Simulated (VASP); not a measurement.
Calculation: LDA (Ceperley-Alder, Perdew-Zunger), VASP's LDA PAW potentials (set 64) (plane waves; VASP).

VASP ran on this input.

**KPOINTS**
```
Automatic mesh
0
Gamma
3 3 1
0 0 0
```

INCAR:
```
ALGO  =  Normal
EDIFF  =  1E-6
ENCUT  =  300
ISIF  =  2
ISMEAR  =  0
LASPH  =  .TRUE.
LCHARG  =  .FALSE.
LMAXMIX  =  6
LREAL  =  .FALSE.
LWAVE  =  .FALSE.
NELM  =  100
PREC  =  Accurate
SIGMA  =  0.01
SYSTEM  =  HgI2
```

**POSCAR**
```
HgI2
1
    4.4603900000     0.0000000000     0.0000000000
    0.0000000000     4.4603900000     0.0000000000
    0.0000000000     0.0000000000    12.8676500000
Hg I
2 4
Direct
  0.0000000000   0.0000000000   0.5000000000
  0.5000000000   0.5000000000   0.0000000000
  0.5000000000   0.0000000000   0.1368000000
  0.5000000000   0.0000000000   0.6368000000
  0.0000000000   0.5000000000   0.3632000000
  0.0000000000   0.5000000000   0.8632000000
```

POTCAR, in this order: Hg I (LDA.64 set). Program: vasp_std.

Output

File OUTCAR:
```
 ion  position               nearest neighbor table
   1  0.000  0.000  0.500-   4 2.84   5 2.84   5 2.84   4 2.84
   2  0.500  0.500  0.000-   3 2.84   6 2.84   3 2.84   6 2.84
   3  0.500  0.000  0.137-   2 2.84   2 2.84
   4  0.500  0.000  0.637-   1 2.84   1 2.84
   5  0.000  0.500  0.363-   1 2.84   1 2.84
   6  0.000  0.500  0.863-   2 2.84   2 2.84
  LATTYP: Found a simple tetragonal cell.
 ALAT       =     4.4603900000
 C/A-ratio  =     2.8848710539
 Subroutine PRICEL returns:
 Original cell was already a primitive cell.
 Subroutine GETGRP returns: Found 16 space group operations
The static configuration has the point symmetry D_2d.
 The point group associated with its full space group is D_4h.
The dynamic configuration has the point symmetry D_2d.
 Subroutine INISYM returns: Found 16 space group operations
 Subroutine IBZKPT returns following result:
 Found      3 irreducible k-points:

 Following reciprocal coordinates:
            Coordinates               Weight
  0.000000  0.000000  0.000000      1.000000
  0.333333  0.000000  0.000000      4.000000
  0.333333  0.333333  0.000000      4.000000
...
```

File OSZICAR:
```
       N       E                     dE             d eps       ncg     rms          rms(c)
DAV:   1     0.267815711216E+03    0.26782E+03   -0.15873E+04   186   0.901E+02
DAV:   2     0.397934853489E+01   -0.26384E+03   -0.26023E+03   246   0.231E+02
DAV:   3    -0.117522831693E+02   -0.15732E+02   -0.15686E+02   228   0.612E+01
DAV:   4    -0.120556413876E+02   -0.30336E+00   -0.30328E+00   231   0.832E+00
DAV:   5    -0.120583976713E+02   -0.27563E-02   -0.27561E-02   221   0.899E-01    0.106E+01
DAV:   6    -0.113246868057E+02    0.73371E+00   -0.14872E+00   223   0.127E+01    0.897E+00
DAV:   7    -0.112611359886E+02    0.63551E-01   -0.82152E-01   214   0.464E+00    0.333E+00
DAV:   8    -0.112476438155E+02    0.13492E-01   -0.16026E-01   200   0.355E+00    0.124E+00
DAV:   9    -0.112476264620E+02    0.17353E-04   -0.16414E-02   214   0.133E+00    0.384E-01
DAV:  10    -0.112468943336E+02    0.73213E-03   -0.21001E-03   222   0.359E-01    0.146E-01
DAV:  11    -0.112468092332E+02    0.85100E-04   -0.14100E-03   223   0.292E-01    0.481E-02
DAV:  12    -0.112467951665E+02    0.14067E-04   -0.15098E-04   244   0.101E-01    0.425E-02
DAV:  13    -0.112467980700E+02   -0.29035E-05   -0.55371E-05   221   0.427E-02    0.337E-02
DAV:  14    -0.112467968321E+02    0.12379E-05   -0.17248E-05   223   0.390E-02    0.226E-02
DAV:  15    -0.112467966298E+02    0.20227E-06   -0.17308E-06   164   0.630E-03
   1 F= -.11246797E+02 E0= -.11246797E+02  d E =-.533795E-38
```

### OUTCAR
```
------------------------ aborting loop because EDIFF is reached ----------------------------------------
  FORCE on cell =-STRESS in cart. coord.  units (eV):
  Direction    XX          YY          ZZ          XY          YZ          ZX
  --------------------------------------------------------------------------------------
  Total       -2.7722618     -2.7722618     -3.7239834      0.0000000      0.0000000     -0.0000000
  in kB      -17.3500177    -17.3500177    -23.3063046      0.0000000      0.0000000     -0.0000000
  external PRESSURE =     -19.3354466 kB  Pullay stress =       0.0000000 kB
  volume of cell :      256.00
      direct lattice vectors                 reciprocal lattice vectors
     4.460390000  0.000000000  0.000000000     0.224195642  0.000000000  0.000000000
     0.000000000  4.460390000  0.000000000     0.000000000  0.224195642  0.000000000
     0.000000000  0.000000000 12.867650000     0.000000000  0.000000000  0.077714268
 POSITION                                       TOTAL-FORCE (eV/Angst)
 -----------------------------------------------------------------------------------
      0.00000      0.00000      6.43382        -0.000000     -0.000000      0.000000
      2.23020      2.23020      0.00000        -0.000000      0.000000      0.000000
      2.23020      0.00000      1.76029        -0.000000      0.000000     -0.197838
      2.23020      0.00000      8.19412        -0.000000      0.000000     -0.197838
      0.00000      2.23020      4.67353         0.000000     -0.000000      0.197838
      0.00000      2.23020     11.10736         0.000000      0.000000      0.197838
 -----------------------------------------------------------------------------------
    total drift:                                0.000000      0.000000      0.000000
  FREE ENERGIE OF THE ION-ELECTRON SYSTEM (eV)
  ---------------------------------------------------
  free  energy   TOTEN  =       -11.2467966298 eV

  energy  without entropy=      -11.2467966298  energy(sigma->0) =      -11.24679663
```
(Selected blocks of OUTCAR.)

The structure comes from a computed database's HgI2 entry, a phase known from measurement. The cell was not relaxed at this level. The k-mesh is coarse (spacing up to 0.49 per Å, 2π included), so the numbers may not be converged in it.
